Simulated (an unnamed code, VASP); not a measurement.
# Cross-check of PtSe2 between VASP and the unnamed code, part 2 of 3

Wanted: the spread between two codes on one cell, functional and k mesh. The cell is taken from a series of runs on this material, whose earlier steps may have relaxed, scaled, displaced or heated it; both programs get it as it stands.

VASP 6.6.1 and the unnamed code.

So far: The starting structure; the unnamed code: zone-centre phonons, PBE, pair 1.

### Step 3. VASP: zone-centre phonons, PBE, pair 1

Level of this step: PBE; plane waves and PAW (Pt, Se) (VASP).

The same cell, functional and mesh now go to VASP, with its own data sets.

Lines of VASP's logs that name or quote its potential files are left out.

Input file INCAR:

```
SYSTEM = PtSe2
PREC = Accurate
ENCUT = 500
EDIFF = 1E-08
NELM = 120
ISMEAR = 0
SIGMA = 0.01
LREAL = .FALSE.
ALGO = Normal
GGA = PE
NBANDS = 17
LASPH = .TRUE.
LORBIT = 11
LWAVE = .FALSE.
LCHARG = .FALSE.
ISIF = 2
IBRION = 8
GGA_COMPAT = .FALSE.
EFERMI = MIDGAP
NELMDL = -8
KPAR = 2
```

Input file POSCAR:

```
PtSe2
1.0
    3.6357108129      0.0000000000      0.0000000000
   -1.8178554064      3.2459978606      0.0000000000
    0.0000000000      0.0000000000     29.9272000000
Pt Se
1 2
Direct
    0.0000000000      0.0000000000      0.3341441899
    0.3299373020      0.6598746040      0.3789153276
    0.6700626980      0.3401253960      0.2893730522
```

Input file KPOINTS:

```
Automatic mesh
0
Gamma
9 9 1
0 0 0
```

Potentials, in the order of the species: Pt and Se (PBE family, release 64).

On the command line:

```console
> mpirun -np 2 vasp_std
```

Numbers of over 12 decimals in the logs are rounded to 6 here.

What it wrote:

```text
[banner, memory and clock lines left out]
running    2 mpi-ranks, on    1 nodes
 distrk:  each k-point on    1 cores,    2 groups
 distr:  one band on    1 cores,    1 groups

 POSCAR found type information on POSCAR PtSe
 POSCAR found :  2 types and       3 ions
 LDA part: xc-table for (Slater+PW92), standard interpolation
 POSCAR, INCAR and KPOINTS ok, starting setup
 FFT: planning ... GRIDC
 FFT: planning ... GRID_SOFT
 FFT: planning ... GRID
 WAVECAR not read
 entering main loop
       N       E                     dE             d eps       ncg     rms          rms(c)
DAV:   1     0.171208950049E+03    0.17121E+03   -0.66617E+03   850   0.874E+02
DAV:   2     0.480309179729E+01   -0.16641E+03   -0.15615E+03  1387   0.156E+02
DAV:   3    -0.148009080829E+02   -0.19604E+02   -0.19327E+02  1089   0.683E+01
DAV:   4    -0.151152692468E+02   -0.31436E+00   -0.31381E+00  1112   0.103E+01
DAV:   5    -0.151208932604E+02   -0.56240E-02   -0.56225E-02  1183   0.129E+00
DAV:   6    -0.151210637206E+02   -0.17046E-03   -0.17045E-03  1180   0.205E-01
DAV:   7    -0.151210712312E+02   -0.75105E-05   -0.75105E-05  1294   0.344E-02
DAV:   8    -0.151210713011E+02   -0.69910E-07   -0.69801E-07  1198   0.305E-03    0.123E+01
DAV:   9    -0.144780167787E+02    0.64305E+00   -0.47540E+00   953   0.199E+01    0.686E+00
DAV:  10    -0.143306425359E+02    0.14737E+00   -0.14220E+00   950   0.116E+01    0.315E+00
DAV:  11    -0.142740894574E+02    0.56553E-01   -0.11681E-01  1075   0.348E+00    0.696E-01
DAV:  12    -0.142710421708E+02    0.30473E-02   -0.28708E-02  1189   0.137E+00    0.215E-01
DAV:  13    -0.142711554956E+02   -0.11332E-03   -0.13278E-03  1100   0.252E-01    0.210E-01
DAV:  14    -0.142713108398E+02   -0.15534E-03   -0.16147E-04  1098   0.113E-01    0.208E-01
[...]
DAV:  27    -0.142713742279E+02   -0.42114E-06   -0.29275E-08   976   0.811E-04    0.207E-04
DAV:  28    -0.142713744756E+02   -0.24773E-06   -0.78146E-09   930   0.467E-04    0.442E-04
DAV:  29    -0.142713746771E+02   -0.20155E-06   -0.20848E-09   878   0.246E-04    0.147E-04
DAV:  30    -0.142713747729E+02   -0.95767E-07   -0.84626E-10   865   0.187E-04    0.101E-04
DAV:  31    -0.142713748670E+02   -0.94102E-07   -0.25733E-10   857   0.109E-04    0.409E-05
DAV:  32    -0.142713748785E+02   -0.11486E-07    0.72250E-10   917   0.250E-05    0.270E-05
DAV:  33    -0.142713748885E+02   -0.10008E-07    0.68053E-10   749   0.279E-05    0.750E-06
DAV:  34    -0.142713748921E+02   -0.36102E-08    0.74936E-10   846   0.141E-05
   1 F= -.14271375E+02 E0= -.14271375E+02  d E =0.000000E+00
 Linear response reoptimize wavefunctions to high precision
DAV:   1    -0.142713748933E+02   -0.12049E-08    0.76403E-10   874   0.537E-06
DAV:   2    -0.142713748933E+02    0.65484E-10    0.75989E-10   897   0.124E-06
 Linear response DOF=           6
 Linear response progress:
  Degree of freedom:   1/  6
       N       E                     dE             d eps       ncg     rms          rms(c)
RMM:   1    -0.252611703596E+00   -0.25261E+00   -0.24888E-01  1556   0.333E+00
RMM:   2    -0.246147379278E+00    0.64643E-02   -0.76748E-03  1318   0.519E-01    0.215E-01
RMM:   3    -0.245999769039E+00    0.14761E-03   -0.50653E-04  1292   0.134E-01    0.129E-01
RMM:   4    -0.246642574500E+00   -0.64281E-03   -0.82429E-04  1341   0.159E-01    0.243E-02
RMM:   5    -0.246616541884E+00    0.26033E-04   -0.54187E-05  1350   0.453E-02    0.992E-03
RMM:   6    -0.246631633087E+00   -0.15091E-04   -0.68356E-06  1407   0.150E-02    0.183E-03
RMM:   7    -0.246616807011E+00    0.14826E-04   -0.12885E-06  1431   0.624E-03    0.125E-03
RMM:   8    -0.246607158174E+00    0.96488E-05   -0.16719E-07  1416   0.224E-03    0.172E-04
RMM:   9    -0.246605023340E+00    0.21348E-05   -0.14804E-08  1512   0.707E-04    0.210E-04
RMM:  10    -0.246605984552E+00   -0.96121E-06    0.31288E-10  1483   0.432E-04    0.300E-05
RMM:  11    -0.246606343918E+00   -0.35937E-06    0.87039E-09  1544   0.865E-05    0.124E-05
RMM:  12    -0.246606497918E+00   -0.15400E-06   -0.26619E-08  1517   0.280E-05    0.240E-06
RMM:  13    -0.246606518879E+00   -0.20961E-07   -0.85052E-09  1583   0.118E-05    0.312E-06
RMM:  14    -0.246606490433E+00    0.28446E-07   -0.27244E-08  1489   0.116E-05    0.351E-07
RMM:  15    -0.246606489918E+00    0.51533E-09   -0.91281E-09  1308   0.851E-06    0.184E-07
 first order change of Fermi-energy   0.93877E-03
 force on displaced ion       1 direction 1 : -16.091   0.000   0.000
 Linear response progress:
  Degree of freedom:   2/  6
       N       E                     dE             d eps       ncg     rms          rms(c)
RMM:   1    -0.252786901187E+00   -0.25279E+00   -0.24639E-01  1592   0.332E+00
RMM:   2    -0.246432430509E+00    0.63545E-02   -0.75672E-03  1313   0.518E-01    0.214E-01
RMM:   3    -0.246276905047E+00    0.15553E-03   -0.48670E-04  1311   0.132E-01    0.129E-01
RMM:   4    -0.246880346072E+00   -0.60344E-03   -0.77635E-04  1437   0.154E-01    0.244E-02
RMM:   5    -0.246867408369E+00    0.12938E-04   -0.41282E-05  1488   0.385E-02    0.132E-02
RMM:   6    -0.246859627967E+00    0.77804E-05   -0.20051E-05  1483   0.232E-02    0.437E-03
RMM:   7    -0.246864720669E+00   -0.50927E-05   -0.10108E-06  1480   0.615E-03    0.113E-03
RMM:   8    -0.246849898579E+00    0.14822E-04   -0.85175E-08  1509   0.158E-03    0.585E-04
[...]
Linear response progress:
  Degree of freedom:   3/  6
       N       E                     dE             d eps       ncg     rms          rms(c)
RMM:   1    -0.293134526080E+00   -0.29313E+00   -0.25370E-01  1601   0.334E+00
RMM:   2    -0.285481493184E+00    0.76530E-02   -0.79386E-03  1348   0.561E-01    0.224E-01
RMM:   3    -0.285293469419E+00    0.18802E-03   -0.10257E-03  1484   0.169E-01    0.131E-01
RMM:   4    -0.285621202801E+00   -0.32773E-03   -0.49589E-04  1505   0.116E-01    0.616E-02
RMM:   5    -0.285838105102E+00   -0.21690E-03   -0.19146E-04  1512   0.657E-02    0.175E-02
RMM:   6    -0.285835950917E+00    0.21542E-05   -0.61216E-05  1484   0.404E-02    0.458E-03
RMM:   7    -0.285827939363E+00    0.80116E-05   -0.46452E-06  1447   0.122E-02    0.207E-03
RMM:   8    -0.285802585819E+00    0.25354E-04   -0.23032E-07  1506   0.245E-03    0.527E-04
RMM:   9    -0.285803672930E+00   -0.10871E-05   -0.46136E-08  1522   0.903E-04    0.185E-04
RMM:  10    -0.285805208065E+00   -0.15351E-05   -0.52461E-08  1542   0.450E-04    0.847E-05
RMM:  11    -0.285804752338E+00    0.45573E-06   -0.16227E-07  1568   0.280E-04    0.671E-05
RMM:  12    -0.285805048649E+00   -0.29631E-06   -0.62700E-07  1557   0.265E-04    0.347E-05
RMM:  13    -0.285805283928E+00   -0.23528E-06   -0.12771E-06  1620   0.162E-04    0.288E-05
RMM:  14    -0.285804992912E+00    0.29102E-06   -0.27639E-07  1596   0.117E-04    0.126E-05
RMM:  15    -0.285804937130E+00    0.55782E-07   -0.27488E-07  1580   0.562E-05    0.692E-06
RMM:  16    -0.285804988912E+00   -0.51782E-07   -0.86050E-08  1626   0.504E-05    0.423E-06
RMM:  17    -0.285805006865E+00   -0.17953E-07   -0.38134E-08  1613   0.302E-05    0.309E-06
RMM:  18    -0.285804998720E+00    0.81441E-08    0.21609E-08  1587   0.215E-05    0.844E-07
 first order change of Fermi-energy   0.34839E-03
 force on displaced ion       1 direction 3 :   0.000   0.170 -16.137
 Linear response progress:
  Degree of freedom:   4/  6
       N       E                     dE             d eps       ncg     rms          rms(c)
RMM:   1    -0.749910267248E-01   -0.74991E-01    0.60594E-02  3349   0.150E+00
RMM:   2    -0.745231352666E-01    0.46789E-03   -0.24054E-03  2199   0.238E-01    0.104E-01
RMM:   3    -0.745368585161E-01   -0.13723E-04   -0.96704E-05  2270   0.505E-02    0.603E-02
RMM:   4    -0.745957169649E-01   -0.58858E-04   -0.30114E-05  2389   0.356E-02    0.552E-03
RMM:   5    -0.745866276903E-01    0.90893E-05   -0.12263E-06  2489   0.570E-03    0.204E-03
RMM:   6    -0.745804965715E-01    0.61311E-05   -0.23298E-07  2491   0.231E-03    0.413E-04
RMM:   7    -0.745813657052E-01   -0.86913E-06   -0.13149E-08  2528   0.681E-04    0.149E-04
RMM:   8    -0.745816233711E-01   -0.25767E-06   -0.44052E-08  2526   0.258E-04    0.625E-05
RMM:   9    -0.745815698603E-01    0.53511E-07   -0.14305E-07  2546   0.833E-05    0.357E-05
RMM:  10    -0.745815257400E-01    0.44120E-07   -0.73707E-08  2484   0.754E-05    0.851E-06
RMM:  11    -0.745815356178E-01   -0.98778E-08   -0.84192E-08  2600   0.227E-05    0.462E-06
 first order change of Fermi-energy  -0.69733E-03
 force on displaced ion       2 direction 1 :  -8.361   0.001  -0.000
 Linear response progress:
  Degree of freedom:   5/  6
       N       E                     dE             d eps       ncg     rms          rms(c)
RMM:   1    -0.759038583330E-01   -0.75904E-01    0.60991E-02  2036   0.151E+00
RMM:   2    -0.752079602334E-01    0.69590E-03   -0.24167E-03  1340   0.244E-01    0.107E-01
RMM:   3    -0.752155890081E-01   -0.76288E-05   -0.10008E-04  1398   0.525E-02    0.615E-02
RMM:   4    -0.752789944629E-01   -0.63405E-04   -0.37515E-05  1497   0.370E-02    0.709E-03
RMM:   5    -0.752730513221E-01    0.59431E-05   -0.32040E-06  1541   0.760E-03    0.385E-03
RMM:   6    -0.752633278478E-01    0.97235E-05   -0.42617E-07  1525   0.381E-03    0.105E-03
RMM:   7    -0.752609215229E-01    0.24063E-05   -0.20097E-08  1548   0.119E-03    0.327E-04
RMM:   8    -0.752622159501E-01   -0.12944E-05   -0.98826E-09  1543   0.652E-04    0.817E-05
RMM:   9    -0.752619170420E-01    0.29891E-06    0.13303E-08  1552   0.155E-04    0.396E-05
RMM:  10    -0.752618855786E-01    0.31463E-07    0.47488E-08  1547   0.795E-05    0.125E-05
RMM:  11    -0.752618972693E-01   -0.11691E-07   -0.45957E-10  1570   0.314E-05    0.521E-06
RMM:  12    -0.752619045522E-01   -0.72830E-08   -0.32901E-08  1574   0.165E-05    0.289E-06
 first order change of Fermi-energy  -0.87923E+00
 force on displaced ion       2 direction 2 :  -0.000  -8.060   0.093
 Linear response progress:
  Degree of freedom:   6/  6
       N       E                     dE             d eps       ncg     rms          rms(c)
RMM:   1    -0.116330248093E+00   -0.11633E+00    0.54861E-02  1964   0.147E+00
RMM:   2    -0.115195287033E+00    0.11350E-02   -0.21602E-03  1374   0.250E-01    0.165E-01
RMM:   3    -0.115011250299E+00    0.18404E-03   -0.19572E-04  1533   0.637E-02    0.101E-01
RMM:   4    -0.114953006221E+00    0.58244E-04   -0.18093E-04  1537   0.644E-02    0.367E-02
RMM:   5    -0.114929188358E+00    0.23818E-04   -0.49089E-05  1524   0.297E-02    0.828E-03
RMM:   6    -0.114952315379E+00   -0.23127E-04   -0.30728E-06  1493   0.905E-03    0.360E-03
RMM:   7    -0.114957299143E+00   -0.49838E-05   -0.15208E-07  1537   0.353E-03    0.120E-03
RMM:   8    -0.114959982742E+00   -0.26836E-05   -0.71207E-08  1525   0.127E-03    0.542E-04
RMM:   9    -0.114961529327E+00   -0.15466E-05   -0.30270E-08  1541   0.987E-04    0.264E-04
RMM:  10    -0.114964872025E+00   -0.33427E-05   -0.61499E-08  1516   0.490E-04    0.179E-04
RMM:  11    -0.114968745554E+00   -0.38735E-05   -0.20601E-07  1555   0.598E-04    0.821E-05
RMM:  12    -0.114969739470E+00   -0.99392E-06   -0.30330E-07  1632   0.338E-04    0.494E-05
RMM:  13    -0.114970009401E+00   -0.26993E-06   -0.84968E-07  1613   0.163E-04    0.288E-05
RMM:  14    -0.114970109439E+00   -0.10004E-06   -0.56822E-07  1666   0.169E-04    0.137E-05
RMM:  15    -0.114970157573E+00   -0.48134E-07   -0.13750E-07  1631   0.632E-05    0.788E-06
RMM:  16    -0.114970176935E+00   -0.19362E-07   -0.75585E-08  1650   0.630E-05    0.370E-06
RMM:  17    -0.114970193689E+00   -0.16754E-07   -0.14639E-07  1580   0.311E-05    0.292E-06
RMM:  18    -0.114970200080E+00   -0.63910E-08   -0.67675E-08  1554   0.248E-05    0.131E-06
 first order change of Fermi-energy   0.16236E+00
 force on displaced ion       2 direction 3 :   0.000   0.090  -9.862
 Linear response finished
```

OUTCAR, selected parts (step 3):

```text
ion  position               nearest neighbor table
   1  0.000  0.000  0.334-   2 2.51   3 2.51   2 2.51   3 2.51   2 2.53   3 2.53
   2  0.330  0.660  0.379-   1 2.51   1 2.51   1 2.53
   3  0.670  0.340  0.289-   1 2.51   1 2.51   1 2.53

  LATTYP: Found a base centered orthorhombic cell.
 ALAT       =     3.6357108129
 B/A-ratio  =     1.7856193892
 C/A-ratio  =     8.2314577644

 Subroutine GETGRP returns: Found  4 space group operations
 (whereof  2 operations were pure point group operations)

The static configuration has the point symmetry C_1h.
 The point group associated with its full space group is C_2h.

 Found     25 irreducible k-points:

   k-points           NKPTS =     25   k-points in BZ     NKDIM =     25   number of bands    NBANDS=     17

   dimension x,y,z NGX =    28 NGY =   28 NGZ =  224
   dimension x,y,z NGXF=    56 NGYF=   56 NGZF=  448

   ENCUT  =  500.0 eV  36.75 Ry    6.06 a.u.   6.63  6.78 54.56*2*pi/ulx,y,z

   NELECT =      22.0000    total number of electrons

 k-points in reciprocal lattice and weights: Automatic mesh
   0.00000000  0.00000000  0.00000000       0.012
   0.11111111 -0.00000000  0.00000000       0.049
   0.22222222 -0.00000000  0.00000000       0.049
   0.33333333  0.00000000  0.00000000       0.049
   0.44444444 -0.00000000  0.00000000       0.049
   0.00000000  0.11111111  0.00000000       0.025
   0.11111111  0.11111111  0.00000000       0.049
   0.22222222  0.11111111  0.00000000       0.049
   0.33333333  0.11111111  0.00000000       0.049
[...]
0.00000000  0.44444444  0.00000000       0.025
   0.11111111  0.44444444  0.00000000       0.025

 average (electrostatic) potential at core
       1 -77.8762       2 -61.8260       3 -61.8260

  Total        1.6058551      0.4435247     -0.0148127      0.0000000      0.0005445      0.0000000
  in kB        7.2847272      2.0119850     -0.0671957      0.0000000      0.0024701      0.0000000
  external PRESSURE =       3.0765055 kB  Pullay stress =       0.0000000 kB

  energy-cutoff  :      500.00
  volume of cell :      353.19
      direct lattice vectors                 reciprocal lattice vectors
     3.635710813  0.000000000  0.000000000     0.275049379  0.154035838  0.000000000
    -1.817855406  3.245997861  0.000000000     0.000000000  0.308071676  0.000000000
     0.000000000  0.000000000 29.927200000     0.000000000  0.000000000  0.033414419

 POSITION                                       TOTAL-FORCE (eV/Angst)
 -----------------------------------------------------------------------------------
      0.00000      0.00000     10.00000         0.000000      0.000000      0.000000
      0.00000      2.14195     11.33987         0.000000      0.000309     -0.000427
      1.81786      1.10405      8.66013        -0.000000     -0.000309      0.000427
 -----------------------------------------------------------------------------------
    total drift:                               -0.000000     -0.000002     -0.000031

 Eigenvectors and eigenvalues of the dynamical matrix
 ----------------------------------------------------

   1 f  =    6.729660 THz    42.283701 2PiTHz  224.477294 cm-1    27.831625 meV
             X         Y         Z           dx          dy          dz
      0.000000  0.000000 10.000000     0.000000    0.138210   -0.654450
      0.000000  2.141952 11.339875    -0.000000   -0.108624    0.514293
      1.817855  1.104046  8.660125    -0.000000   -0.108624    0.514293

   2 f  =    6.711626 THz    42.170393 2PiTHz  223.875762 cm-1    27.757044 meV
             X         Y         Z           dx          dy          dz
      0.000000  0.000000 10.000000     0.668970    0.000000    0.000000
      0.000000  2.141952 11.339875    -0.525585   -0.000000   -0.000000
      1.817855  1.104046  8.660125    -0.525585   -0.000000   -0.000000

   3 f  =    6.555096 THz    41.186885 2PiTHz  218.654478 cm-1    27.109688 meV
             X         Y         Z           dx          dy          dz
      0.000000  0.000000 10.000000    -0.000000    0.654170    0.138148
      0.000000  2.141952 11.339875     0.000000   -0.514471   -0.108663
      1.817855  1.104046  8.660125     0.000000   -0.514471   -0.108663

   4 f  =    6.007122 THz    37.743862 2PiTHz  200.376027 cm-1    24.843450 meV
             X         Y         Z           dx          dy          dz
      0.000000  0.000000 10.000000    -0.000000    0.000000    0.000000
      0.000000  2.141952 11.339875    -0.000000   -0.021852    0.706769
      1.817855  1.104046  8.660125     0.000000    0.021852   -0.706769

   5 f  =    5.183816 THz    32.570877 2PiTHz  172.913494 cm-1    21.438531 meV
             X         Y         Z           dx          dy          dz
      0.000000  0.000000 10.000000     0.000000    0.000000    0.000000
      0.000000  2.141952 11.339875     0.707107    0.000000    0.000000
      1.817855  1.104046  8.660125    -0.707107   -0.000000   -0.000000

   6 f  =    5.105994 THz    32.081905 2PiTHz  170.317620 cm-1    21.116684 meV
             X         Y         Z           dx          dy          dz
      0.000000  0.000000 10.000000     0.000000   -0.000000   -0.000000
      0.000000  2.141952 11.339875     0.000000   -0.706769   -0.021852
      1.817855  1.104046  8.660125    -0.000000    0.706769    0.021852

   7 f/i=    0.000277 THz     0.001742 2PiTHz    0.009248 cm-1     0.001147 meV
             X         Y         Z           dx          dy          dz
      0.000000  0.000000 10.000000     0.000000   -0.189606    0.718779
      0.000000  2.141952 11.339875     0.000000   -0.120635    0.457330
      1.817855  1.104046  8.660125     0.000000   -0.120635    0.457330

   8 f/i=    0.001045 THz     0.006567 2PiTHz    0.034865 cm-1     0.004323 meV
             X         Y         Z           dx          dy          dz
      0.000000  0.000000 10.000000     0.743290   -0.000000   -0.000000
      0.000000  2.141952 11.339875     0.473033   -0.000000   -0.000000
      1.817855  1.104046  8.660125     0.473033   -0.000000   -0.000000

   9 f/i=    0.002260 THz     0.014201 2PiTHz    0.075390 cm-1     0.009347 meV
             X         Y         Z           dx          dy          dz
      0.000000  0.000000 10.000000    -0.000000   -0.719034   -0.189649
      0.000000  2.141952 11.339875    -0.000000   -0.457129   -0.120601
      1.817855  1.104046  8.660125    -0.000000   -0.457129   -0.120601

 ELASTIC MODULI CONTR FROM IONIC RELAXATION (kBar)
 Direction    XX          YY          ZZ          XY          YZ          ZX
 --------------------------------------------------------------------------------
 XX        -163.8746    -79.3730   -150.4581     -0.0000     79.9827      0.0000
 YY         -79.3730   -145.9302   -147.1683     -0.0000    -65.6293     -0.0000
 ZZ        -150.4581   -147.1683   -189.4914     -0.0000      1.2951      0.0000
 XY          -0.0000     -0.0000     -0.0000    -43.6418     -0.0000     76.3033
 YZ          79.9827    -65.6293      1.2951     -0.0000   -140.3801     -0.0000
 ZX           0.0000     -0.0000      0.0000     76.3033     -0.0000   -133.4087
 --------------------------------------------------------------------------------
```

### Step 4. Comparison

Known differences besides the potentials themselves: fixed occupations in the unnamed code, narrow Gaussian smearing in VASP; the unnamed code cuts the interaction across the vacuum, VASP repeats the sheet without a dipole correction; the data sets hold 50 valence electrons in the unnamed code (on its PAW soft_1 files) and 22 in VASP; the cutoff is 420 eV in the unnamed code and 500 eV in VASP. Total energies have different zeros and are not compared.

The two programs side by side:

```csv
quantity,unnamed code,VASP,difference
optical mode 1 (cm⁻¹),170.2,170.3,-0.08 %
optical mode 2 (cm⁻¹),172.8,172.9,-0.06 %
optical mode 3 (cm⁻¹),200.0,200.4,-0.20 %
optical mode 4 (cm⁻¹),218.1,218.7,-0.24 %
optical mode 5 (cm⁻¹),223.4,223.9,-0.22 %
optical mode 6 (cm⁻¹),223.9,224.5,-0.26 %
```

Modes are paired by rising frequency, not by their patterns, so a pair may set unlike modes beside each other; they are those without the splitting of longitudinal modes. Where the cell holds vacuum, a pressure given here is an average over it and none of the material.

[end of part 2 of 3]

[Lines on the potential files, build, host, timing and source positions are cut from VASP's logs without a mark.]

[Logs are printed without paths, hosts, clocks, repeated set-up lines and the standing remarks that a program may print on its own settings, such as how far it seeks lower states.]

[Hosts, paths, dates, database ids (printed as entryN), source tags and the programs' standing remarks are cut or masked in the printed files.]

[VASP runs that did not converge can be left out without a line of their own.]
